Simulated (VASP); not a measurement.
Level of theory: PBE GGA + U (Dudarev), VASP's PBE PAW potentials (set 64) (plane waves; VASP).

VASP ran on this input.

### POSCAR
```
Sr(ZnSb)2
1
    4.5128600000     0.0000000000     0.0000000000
   -2.2564300000     3.9082510000     0.0000000000
    0.0000000000     0.0000000000     7.7399000000
Sr Zn Sb
1 2 2
Direct
  0.0000000000   0.0000000000   0.0000000000
  0.6666670000   0.3333330000   0.3661500000
  0.3333330000   0.6666670000   0.6338500000
  0.3333330000   0.6666670000   0.2720300000
  0.6666670000   0.3333330000   0.7279700000
```

### KPOINTS
```
Automatic
0
gamma
 7 7 4
0 0 0
```

### INCAR
```
! general
SYSTEM    = Sr(ZnSb)2
PREC      = Accurate
ENCUT     = 400
LREAL     = .False.
LASPH     = .True.

! electronic loop
EDIFF     = 1E-6
NELM      = 100
ALGO      = Normal
LMAXMIX   = 2

! smearing
ISMEAR    = 1
SIGMA     = 0.1

! functional
GGA       = PE

! DFT+U
LDAU      = .True.
LDAUTYPE  = 2
LDAUL     = -1 2 -1
LDAUU     = 0 5.0 0
LDAUJ     = 0 0 0
LDAUPRINT = 1

! ions
ISIF      = 2

! output
LWAVE     = .False.
LCHARG    = .False.
LORBIT    = 10
```

POTCAR, in this order: Sr_sv Zn Sb (PBE.64 set). Program: vasp_std.

The resulting files:

### OSZICAR
```
       N       E                     dE             d eps       ncg     rms          rms(c)
DAV:   1     0.263636992354E+03    0.26364E+03   -0.17253E+04  1456   0.145E+03
DAV:   2     0.104782157585E+02   -0.25316E+03   -0.24925E+03  1530   0.335E+02
DAV:   3    -0.133177299710E+02   -0.23796E+02   -0.23439E+02  1698   0.110E+02
DAV:   4    -0.140254631356E+02   -0.70773E+00   -0.70679E+00  2408   0.152E+01
DAV:   5    -0.140346263841E+02   -0.91632E-02   -0.91791E-02  1810   0.152E+00    0.176E+01
DAV:   6    -0.135570436835E+02    0.47758E+00   -0.18841E+00  1772   0.188E+01    0.954E+00
DAV:   7    -0.135441530192E+02    0.12891E-01   -0.72309E-01  1598   0.528E+00    0.195E+00
DAV:   8    -0.135455267878E+02   -0.13738E-02   -0.36154E-02  1656   0.121E+00    0.637E-01
DAV:   9    -0.135446999308E+02    0.82686E-03   -0.11062E-02  1690   0.650E-01    0.137E-01
DAV:  10    -0.135449077970E+02   -0.20787E-03   -0.11731E-03  1908   0.387E-01    0.479E-02
DAV:  11    -0.135449934066E+02   -0.85610E-04   -0.21635E-04  1736   0.166E-01    0.191E-02
DAV:  12    -0.135450345353E+02   -0.41129E-04   -0.71117E-05  1544   0.598E-02    0.890E-03
DAV:  13    -0.135450375650E+02   -0.30298E-05   -0.57458E-06  1814   0.212E-02    0.357E-03
DAV:  14    -0.135450382489E+02   -0.68386E-06   -0.21931E-06  1092   0.142E-02
   1 F= -.13545038E+02 E0= -.13545094E+02  d E =0.165824E-03
```

OUTCAR:
```
------------------------ aborting loop because EDIFF is reached ----------------------------------------
  FORCE on cell =-STRESS in cart. coord.  units (eV):
  Direction    XX          YY          ZZ          XY          YZ          ZX
  --------------------------------------------------------------------------------------
  Total        0.8157838      0.8157836      0.2476079      0.0000000      0.0000000      0.0000000
  in kB        9.5744975      9.5744955      2.9060658      0.0000000      0.0000000      0.0000000
  external PRESSURE =       7.3516862 kB  Pullay stress =       0.0000000 kB
  volume of cell :      136.51
      direct lattice vectors                 reciprocal lattice vectors
     4.512860000  0.000000000  0.000000000     0.221588970  0.127934465  0.000000000
    -2.256430000  3.908251000  0.000000000     0.000000000  0.255868930  0.000000000
     0.000000000  0.000000000  7.739900000     0.000000000  0.000000000  0.129200636
 POSITION                                       TOTAL-FORCE (eV/Angst)
 -----------------------------------------------------------------------------------
      0.00000      0.00000      0.00000        -0.000000      0.000000      0.000000
      2.25643      1.30275      2.83396         0.000000     -0.000000      0.032368
     -0.00000      2.60550      4.90594        -0.000000      0.000000     -0.032368
     -0.00000      2.60550      2.10548         0.000000      0.000000     -0.050753
      2.25643      1.30275      5.63442         0.000000     -0.000000      0.050753
 -----------------------------------------------------------------------------------
    total drift:                                0.000000      0.000000      0.000000
  FREE ENERGIE OF THE ION-ELECTRON SYSTEM (eV)
  ---------------------------------------------------
  free  energy   TOTEN  =       -13.5450382489 eV

  energy  without entropy=      -13.5452040731  energy(sigma->0) =      -13.54509352

 total charge

# of ion       s       p       d       tot
------------------------------------------
    1        2.013   5.759   0.215   7.987
    2        0.551   0.385   9.823  10.759
    3        0.551   0.385   9.823  10.759
    4        1.115   1.400   0.016   2.531
    5        1.115   1.400   0.016   2.531
--------------------------------------------------
tot          5.344   9.330  19.894  34.567
```
(Selected blocks of OUTCAR.)

The structure comes from a computed database's SrZn2Sb2 entry (P-3m1); how it stands against other phases isn't given here. The cell was not relaxed at this level. The run is one of a series of settings (LDAU = .TRUE., LDAUJ = 0 0 0, LDAUL = -1 2 -1, LDAUTYPE = 2, LDAUU = 0 5.0 0, LMAXMIX = 2 against the base run), some of them coarse on purpose.
